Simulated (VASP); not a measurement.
Given:

```xyz
2
Lattice="3.9921 0.0000 0.0000 0.0000 3.9921 0.0000 0.0000 0.0000 3.9921" Properties=species:S:1:pos:R:3 pbc="T T T"
Tl     0.0000     0.0000     0.0000
Br     1.9961     1.9961     1.9961
```

The numbers are results of r2SCAN meta-GGA, VASP's PBE PAW potentials (set 64) (plane waves; VASP 6.6.1), not measurements. Run with 400 eV cut-off, 8×8×8 Γ-centred mesh, tetrahedra with Blöchl corrections, potentials Tl_d Br.

Unless said otherwise, spin-orbit coupling is left out, though it shifts the bands of the heavy elements here.

Tabulate the total density of states (states/eV per cell) against energy (eV; zero at the valence-band maximum or, without a gap, the Fermi level).

```
E (eV)  DOS (states/eV)
------  ---------------
-9.96              0.00
-9.36              0.00
-8.64              0.00
-8.04              0.00
-7.32              0.00
-6.72              0.00
-6.00              0.00
-5.40              0.35
-4.68              1.27
-4.08              0.60
-3.36              0.18
-2.76              0.34
-2.04              2.77
-1.44              2.73
-0.84              2.91
-0.12              0.06
0.48               0.00
1.20               0.00
1.80               0.00
2.52               0.01
3.12               0.55
3.84               1.67
4.44               1.64
5.16               1.30
5.76               1.21
```
Within 2 eV below the valence-band maximum the largest weight inside VASP's projection spheres is Br p.

The compound is TlBr in the CsCl type structure. It was relaxed first.
